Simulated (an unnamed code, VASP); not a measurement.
# Ag (Ag wire along [110], 5 atoms a period): VASP beside the unnamed code

Wanted: the spread between two codes on one cell, functional and k mesh. Of the first pair: The structure shown is the start of the unnamed-code relaxation below; VASP solves that cell, so the two are compared at the walk's first step.

Method: plane waves, with VASP 6.6.1 beside it; PBE, in the unnamed code.

### Step 1. Starting point

The cell holds 5 atoms: 5 Ag. Its edges and angles: a = 10.950 Å, b = 11.202 Å, c = 2.934 Å, α = 90.0°, β = 90.0°, γ = 90.0°. Vacuum lies along a and b. The structure's axis is c.

### Step 2. The unnamed code: relaxation, PBE

The unnamed code runs on its default PAW (the set named soft_2) files.

The two programs are compared at the cell with which this relaxation starts, whose forces are those of its first step.

File input.yaml:

```yaml
crystal:
  lattice:
    - [10.95, 0.0, 0.0]
    - [0.0, 11.202, 0.0]
    - [0.0, 0.0, 2.9344931419]
  atoms:
    - { symbol: Ag, position: [0.5, 0.696459535, 0.0] }
    - { symbol: Ag, position: [0.5, 0.434497998, 0.0] }
    - { symbol: Ag, position: [0.310502283, 0.565478766, 0.5] }
    - { symbol: Ag, position: [0.689497717, 0.303517229, 0.5] }
    - { symbol: Ag, position: [0.689497717, 0.565478766, 0.5] }
kpoints:
  mp_grid: { grid: [1, 1, 28] }
scf:
  occupations: { method: fermi_dirac, width: 0.05 }
hamiltonian:
  xc: pbe
relax:
  cell: { fix: [a, b, alpha, beta, gamma] }
  max_steps: 60
```

Launch:

```console
$ dft run input.yaml --threads 8 --pin off --max-ram 16384MiB --backend cpu --events-out ev --progress --plain --runs-dir out
```

Numbers of over 12 decimals in the logs are rounded to 6 here.

What it wrote:

```text
Engine: dft, x86_64-unknown-linux-gnu
Pseudopotentials: kind: paw
Pseudopotential: Ag, paw, valence charge 19, recommended cutoff 420 eV (normal), Ag.paw
Functional definition: PBE
  parameter kappa = 0.804
  parameter beta = 0.066725
  exchange = pbe_x(kappa = kappa, mu = beta*pi^2/3)
  correlation = pbe_c(beta = beta)
Crystal: 5 atoms, lattice volume = 359.951 Å³
Basis set: ecut = 420 eV, 6985 PW (Γ), exchange–correlation on 150×150×40 points (8 copies of the dense FFT grid, shifted against one another)
Bands: 57, of which v1, the nominal top of the filled ones, is band 48 counted from 1 (47 counted from 0)
Symmetry: 2 space group operations
Space group: Pm (ITA 6), of the structure as read, at distance tolerance 7.1e-5 Å
k-points: 15 of 28
Non-local potential: Ag, projectors of the file, l = 0: 3, l = 1: 2, l = 2: 2, l = 3: 1
PAW form: soft (Blöchl's): semilocal exchange-correlation on the pseudo side does not see the compensation charge
PAW one-centre angular grid: Ag, 590 points (default); XC on 64 Gauss nodes
Initial density: superposition of atomic densities (neutral atoms: chi_scale 0, normalization atom), corrected by the library's trained network
Initial wavefunctions: pseudopotential atomic-orbital guess
Functional: x = pbe(κ = 0.804, μ = 0.219515), c = pbe(β = 0.066725)
SCF iter   1: F=—  HF=-37949.379493 eV  |F-HF|=—  |Δ(HF+E_count)|=         —  Δρ=1.18e-3  dr2=9.70e-3  ethr=1.77e-3  ⟨swp⟩=7.6  Hψ=3489  notcnv=0  defer=8
preconditioner: auto → LDOS  [metal: Δε(μ)=0.087 eV  Ē_g=7.317 eV  σ=0.050 eV  W_gap=0.40  n_scr=46 (ndim 8)  ℏωp=14.5 eV  f_vac=0.638  D(μ)=1.84/eV (n_scr^D=8)  β→1.0]
SCF iter   2: F=—  HF=-37949.384322 eV  |F-HF|=—  |Δ(HF+E_count)|=   4.83e-3  Δρ=1.03e-3  dr2=5.73e-3  ethr=1.02e-5  ⟨swp⟩=2.4  Hψ=1815  notcnv=0  defer=43
SCF iter   3: F=—  HF=-37949.383366 eV  |F-HF|=—  |Δ(HF+E_count)|=   9.56e-4  Δρ=4.99e-4  dr2=1.20e-3  ethr=6.03e-6  ⟨swp⟩=2.0  Hψ=1431  notcnv=0  defer=43
SCF iter   4: F=—  HF=-37949.383141 eV  |F-HF|=—  |Δ(HF+E_count)|=   2.25e-4  Δρ=1.09e-4  dr2=1.17e-4  ethr=1.26e-6  ⟨swp⟩=2.0  Hψ=1252  notcnv=0  defer=43
SCF iter   5: F=—  HF=-37949.383128 eV  |F-HF|=—  |Δ(HF+E_count)|=   1.30e-5  Δρ=4.36e-5  dr2=1.22e-5  ethr=1.23e-7  ⟨swp⟩=2.0  Hψ=1221  notcnv=0  defer=43
SCF iter   6: F=—  HF=-37949.382828 eV  |F-HF|=—  |Δ(HF+E_count)|=   2.99e-4  Δρ=1.61e-5  dr2=2.11e-6  ethr=1.28e-8  ⟨swp⟩=2.0  Hψ=1241  notcnv=0  defer=43
SCF iter   7: F=—  HF=-37949.382829 eV  |F-HF|=—  |Δ(HF+E_count)|=   3.49e-7  Δρ=8.08e-6  dr2=5.17e-7  ethr=2.23e-9  ⟨swp⟩=2.0  Hψ=1233  notcnv=0  defer=43
SCF iter   8: F=-37949.382829 eV  HF=-37949.382829 eV  |F-HF|=2.85e-9  |Δ(HF+E_count)|=   1.01e-8  Δρ=1.94e-6  dr2=1.75e-8  ethr=1.05e-10  ⟨swp⟩=3.0  Hψ=3196  notcnv=0
SCF 1 converged in 8 iterations: F = -37949.382829 eV  dr2 = 1.75e-8
  greatest PAW one-centre occupation: 1.000 electrons in one spin orbital (limit 2), on the Ag atom at site 1 (counted from 0), in its partial waves of l = 0
relax step   1: F+E_penalty+E_count = -37949.38282879 eV  Δ(F+E_penalty+E_count) = +0.000e0 eV  max|allowed force component| = 5.185e-1 eV/Å  Δτ_max = 0.0000 Å  P = -1.169 GPa  Ω = 359.951 Å³  fix = [a, b, alpha, beta, gamma]  reactions: a -1.014, b -0.715 GPa; gamma -0.313 GPa/rad  (8 SCF iters, dr2 threshold 1.00e-7 eV, accepted)
[...]
relax step  17: F+E_penalty+E_count = -37949.61511091 eV  Δ(F+E_penalty+E_count) = +2.103e-4 eV  max|allowed force component| = 4.446e-2 eV/Å  Δτ_max = 0.0971 Å  P = -0.105 GPa  Ω = 343.222 Å³  energy of the carried Pulay correction = +1.883e-3 eV  fix = [a, b, alpha, beta, gamma]  (8 SCF iters, dr2 threshold 2.45e-8 eV, rejected (line search))
[...]
relax step  18: F+E_penalty+E_count = -37949.61563435 eV  Δ(F+E_penalty+E_count) = -3.131e-4 eV  max|allowed force component| = 2.614e-3 eV/Å  Δτ_max = 0.0474 Å  P = -0.061 GPa  Ω = 343.195 Å³  energy of the carried Pulay correction = +1.887e-3 eV  fix = [a, b, alpha, beta, gamma]  reactions: a +0.030, b -0.215 GPa; gamma +0.002 GPa/rad  (10 SCF iters, accepted)
[...]
relax step  19: F+E_penalty+E_count = -37949.61568228 eV  Δ(F+E_penalty+E_count) = -4.793e-5 eV  max|allowed force component| = 5.105e-3 eV/Å  Δτ_max = 0.0306 Å  P = -0.068 GPa  Ω = 343.205 Å³  energy of the carried Pulay correction = +1.886e-3 eV  fix = [a, b, alpha, beta, gamma]  reactions: a +0.022, b -0.222 GPa; gamma +0.000 GPa/rad  (9 SCF iters, accepted)
[...]
relax step  20: F+E_penalty+E_count = -37949.61357562 eV  Δ(F+E_penalty+E_count) = +2.107e-3 eV  max|allowed force component| = 5.055e-3 eV/Å  Δτ_max = 0.0000 Å  P = -0.067 GPa  Ω = 343.205 Å³  fix = [a, b, alpha, beta, gamma]  reactions: a +0.023, b -0.221 GPa; gamma +0.000 GPa/rad  stress off target by 2.89e-3 GPa on what of the cell is left free  SCF on the basis re-selected at this cell (its energy is not comparable with the rows above)  (7 SCF iters)
basis re-selected at this cell: Δ(F+E_penalty+E_count) = +2.107e-3 eV, ΔP = +0.001 GPa vs the last step (what re-selecting the basis moved, of the pressure what is left beyond the Pulay correction that the steps carried, after the strain that the cell walked since its last selection, with what the two solves' SCF thresholds leave and, on support functions, any second-order correction that the steps lacked; it is no m [...]
SCF converged after 7 iterations
Free energy (F): -37949.613576 eV
Harris-Foulkes:  -37949.613576 eV  (|F-HF|=0.00e0)
Internal energy: -37949.601743 eV  (E = F + TS)
E sigma→0 (E₀):  -37949.607659 eV
Entropy (-TS):   -0.011833 eV (-2.367 meV/atom)
Fermi energy:    1.106212 eV
--- Per-component energies (eV) ---
  E_band       = -2674.113072
  E_kinetic    = 2637.673931
  E_local      = -45764.113505  (includes V_loc(G=0)·N_el)
  E_nonlocal   = 403.873257
  E_hartree    = 21641.144328
  E_xc         = -919.101500
  E_vxc        = -1166.831775  (∫ρ·V_xc dr)
  E_paw        = -19515.309842  (= ΣΔE_a)
  E_vpaw       = -2067.005485  (= ΣTr[D̂ρ^β])
  E_aug_tail   = 0.001553  (compensation charges beyond the density's cutoff)
  E_ewald      = 3566.230035
  E_smearing   = -0.011833  (= −TS)
  E_closure    = 0.000000  (closes the sum)
  Σ components = -37949.613576   (vs F -37949.613576, Δ=0.00e0)
--- Forces (eV/Å), atoms counted from 1 ---
  atom   1  Ag    -0.00235483    -0.00258698     0.00000000
  atom   2  Ag     0.00505445    -0.00206182     0.00000000
  atom   3  Ag     0.00263142     0.00195851    -0.00000000
  atom   4  Ag    -0.00203588     0.00477119    -0.00000000
  atom   5  Ag    -0.00329826    -0.00208139     0.00000000
  max |Σ_I F_I| component: 3.10e-6 eV/Å
--- Stress (GPa, compression-positive) ---
        0.022768      -0.000391       0.000000
       -0.000391      -0.220993       0.000000
        0.000000       0.000000      -0.002889
  P = ⅓ Tr σ = -0.0670 GPa (-0.670 kbar)
--- Relaxed structure (19 steps of the walk, 16 accepted, 1 SCFs on fresh bases) ---
  F+E_penalty+E_count = -37949.61357562 eV   max|allowed force component| = 5.055e-3 eV/Å   (the final SCF, on the basis selected at the relaxed cell)
  cell:  # Å, volume = 343.2045 Å³
    - [10.95, 0, 0]
    - [0, 11.202, 0]
    - [0, 0, 2.797972]
  atoms:
    - { symbol: Ag, position: [0.615874, 0.730742, -4.800397800695523e-17] }
    - { symbol: Ag, position: [0.432920, 0.422987, 2.7789928432600765e-17] }
    - { symbol: Ag, position: [0.409038, 0.641625, 0.5] }
    - { symbol: Ag, position: [0.583322, 0.260118, 0.5] }
    - { symbol: Ag, position: [0.648344, 0.509960, 0.5] }
```

Wall time 46 s (8 threads of Intel Xeon Platinum 8488C (Sapphire Rapids), shared host); peak memory 1.2 GiB.

Reading the cycles: dr2 is the Hartree energy of the density residual (eV), the measure of convergence; HF is the Harris–Foulkes estimate of the energy, which meets the free energy F at convergence.

### Step 3. VASP: single point, PBE, start cell, pair 1

The same cell, functional, mesh and smearing now go to VASP, with its own data sets.

Lines of VASP's logs that name or quote its potential files are left out.

File INCAR:

```
SYSTEM = Ag
PREC = Accurate
ENCUT = 400
EDIFF = 1E-06
NELM = 120
ISMEAR = -1
SIGMA = 0.05
LREAL = .FALSE.
ALGO = Normal
GGA = PE
NBANDS = 34
LASPH = .TRUE.
LORBIT = 11
LWAVE = .FALSE.
LCHARG = .FALSE.
ISIF = 2
GGA_COMPAT = .FALSE.
KPAR = 2
```

File POSCAR:

```
Ag
1.0
   10.9500000000      0.0000000000      0.0000000000
    0.0000000000     11.2020000000      0.0000000000
    0.0000000000      0.0000000000      2.9344930000
Ag
5
Direct
    0.5000000000      0.6964595608      0.0000000000
    0.5000000000      0.4344980361      0.0000000000
    0.3105022831      0.5654787538      0.5000001704
    0.6894977169      0.3035172291      0.5000001704
    0.6894977169      0.5654787538      0.5000001704
```

File KPOINTS:

```
Automatic mesh
0
Gamma
1 1 28
0 0 0
```

The projector-augmented-wave data sets are Ag (PBE family, release 64).

Launch:

```console
$ mpirun -np 2 vasp_std
```

What it wrote:

```text
[banner, memory and clock lines left out]
running    2 mpi-ranks, on    1 nodes
 distrk:  each k-point on    1 cores,    2 groups
 distr:  one band on    1 cores,    1 groups

 POSCAR found type information on POSCAR Ag
 POSCAR found :  1 types and       5 ions
 LDA part: xc-table for (Slater+PW92), standard interpolation
 POSCAR, INCAR and KPOINTS ok, starting setup
 FFT: planning ... GRIDC
 FFT: planning ... GRID_SOFT
 FFT: planning ... GRID
 WAVECAR not read
 entering main loop
       N       E                     dE             d eps       ncg     rms          rms(c)
DAV:   1     0.296819409999E+03    0.29682E+03   -0.19242E+04  1020   0.104E+03
DAV:   2     0.569386718741E+01   -0.29113E+03   -0.27596E+03  1240   0.230E+02
DAV:   3    -0.106972402418E+02   -0.16391E+02   -0.16186E+02  1108   0.534E+01
DAV:   4    -0.109310430217E+02   -0.23380E+00   -0.23339E+00  1128   0.700E+00
DAV:   5    -0.109356956244E+02   -0.46526E-02   -0.46523E-02  1156   0.100E+00    0.635E+00
DAV:   6    -0.102797595596E+02    0.65594E+00   -0.23101E+00  1038   0.974E+00    0.424E+00
DAV:   7    -0.102394924999E+02    0.40267E-01   -0.12267E-01  1058   0.151E+00    0.228E+00
DAV:   8    -0.102303111527E+02    0.91813E-02   -0.16592E-02  1066   0.602E-01    0.212E-01
DAV:   9    -0.102298395206E+02    0.47163E-03   -0.13863E-03  1092   0.220E-01    0.711E-02
DAV:  10    -0.102297057823E+02    0.13374E-03   -0.34209E-04  1044   0.101E-01    0.470E-02
DAV:  11    -0.102295322447E+02    0.17354E-03   -0.86004E-04  1032   0.122E-01    0.266E-02
DAV:  12    -0.102296442253E+02   -0.11198E-03   -0.31234E-05  1070   0.374E-02    0.146E-02
DAV:  13    -0.102297391048E+02   -0.94880E-04   -0.28224E-05  1038   0.221E-02    0.620E-03
DAV:  14    -0.102297930290E+02   -0.53924E-04   -0.53360E-06   796   0.100E-02    0.512E-03
DAV:  15    -0.102298535963E+02   -0.60567E-04   -0.84790E-06   744   0.862E-03    0.228E-03
DAV:  16    -0.102298711297E+02   -0.17533E-04   -0.61852E-06   718   0.541E-03    0.139E-03
DAV:  17    -0.102298717028E+02   -0.57311E-06   -0.20207E-07   700   0.204E-03
   1 F= -.10229872E+02 E0= -.10221834E+02  d E =-.160749E-01
```

Hardware: 2 MPI ranks of Intel Xeon Platinum 8375C at 2.90GHz (Ice Lake), shared host.

(Continued in part 2 of 2.)

[Lines on the potential files, build, host, timing and source positions are cut from VASP's logs without a mark.]

[Logs are printed without paths, hosts, clocks, repeated set-up lines and the standing remarks that a program may print on its own settings, such as how far it seeks lower states.]

[Hosts, paths, dates, database ids (printed as entryN), source tags and the programs' standing remarks are cut or masked in the printed files.]

[VASP runs that did not converge can be left out without a line of their own.]
